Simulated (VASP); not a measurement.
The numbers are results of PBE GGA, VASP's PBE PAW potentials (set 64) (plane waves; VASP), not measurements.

The input files of a VASP run:

### POSCAR
```
EuO
5.083130
  0.0000000000   0.5000000000   0.5000000000
  0.5000000000   0.0000000000   0.5000000000
  0.5000000000   0.5000000000   0.0000000000
Eu O
1 1
direct
 -0.0039710000  -0.0014180000  -0.0016000000
  0.5039710000   0.5014180000   0.5016000000
```

File KPOINTS:
```
Automatic mesh
0
Gamma
8 8 8
0 0 0
```

### INCAR
```
SYSTEM=EuO
PREC=Accurate; ENCUT=400; LREAL=.False.
LASPH=.True.
EDIFF=1E-6; NELM=100; ALGO=Normal
LMAXMIX=6
ISMEAR=0; SIGMA=0.1
GGA=PE
ISPIN=2
ISIF=2
LWAVE=.False.; LCHARG=.False.; LORBIT=11
```

POTCAR, in this order: Eu O (PBE.64 set). Program: vasp_std. The INCAR's line for the spin-polarised start is left out here.

At this cut-off the stress carries a Pulay error, which pulls relaxed volumes low. The run has a spin-polarised start. Other spin orders were not tried in this run.

Question: Predict the energy per atom (σ→0), cell moment, pressure, band gap (on the k-mesh).

Answer: 
```json
{
  "energy per atom (σ→0)": "-11.015 eV/atom",
  "cell_moment": "6.96 μB",
  "band gap (on the k-mesh)": "none (metal, semimetal or under 0.01 eV)",
  "pressure": "-5.00 GPa"
}
```

**OSZICAR**
```
...
DAV:  10    -0.220383724346E+02    0.14688E-02   -0.18740E-01 25505   0.776E+00    0.287E+00
DAV:  11    -0.220332147441E+02    0.51577E-02   -0.34446E-02 32492   0.329E+00    0.769E-01
DAV:  12    -0.220330666037E+02    0.14814E-03   -0.42007E-03 35997   0.765E-01    0.643E-01
DAV:  13    -0.220331671948E+02   -0.10059E-03   -0.26865E-04 37296   0.179E-01    0.452E-01
DAV:  14    -0.220331752004E+02   -0.80056E-05   -0.67839E-05 29717   0.112E-01    0.328E-01
DAV:  15    -0.220331957726E+02   -0.20572E-04   -0.57040E-05 28747   0.712E-02    0.607E-02
DAV:  16    -0.220331963352E+02   -0.56263E-06   -0.92030E-06 36682   0.261E-02
   1 F= -.22033196E+02 E0= -.22030328E+02  d E =-.573626E-02  mag=     6.9644
```

The structure comes from a computed database's EuO entry; how it stands against other phases isn't given here. The cell was not relaxed at this level, atoms are displaced from their ideal sites.
